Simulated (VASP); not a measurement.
A cell of CsCl (CsCl type) near equilibrium:

```
CELL_PARAMETERS angstrom
      4.14288     0.00000     0.00000
      0.00000     4.14288     0.00000
      0.00000     0.00000     4.14288
ATOMIC_POSITIONS crystal
  Cs 0.00000 0.00000 0.00000
  Cl 0.50000 0.50000 0.50000
```

The numbers are results of r2SCAN meta-GGA, VASP's PBE PAW potentials (set 64) (plane waves; VASP), not measurements.

Unless said otherwise, spin-orbit coupling is left out, though it shifts the bands of the heavy elements here.

```tsv
run	ΔE (meV/atom)	σxx	σyy	σzz	largest shear component, with its sign (GPa)	largest force (eV/Å)	gap (eV)
as it is	0.0	-0.04	-0.04	-0.04	0.00	0.000	5.91
after one change	2.4	0.00	0.03	0.03	0.00	0.095	5.91
```
Stress is in GPa, positive when the cell is compressed; gaps are those on the k-mesh, and 0.00 means metallic.

Question: Which change was made?
A. biaxial strain of +3.0 % in the xz plane
B. atom 1 (Cs) moved by 0.100 Å along x
C. isotropic strain of +1.5 %

Answer: B, atom 1 (Cs) moved by 0.100 Å along x

The compound is CsCl in the CsCl type structure.
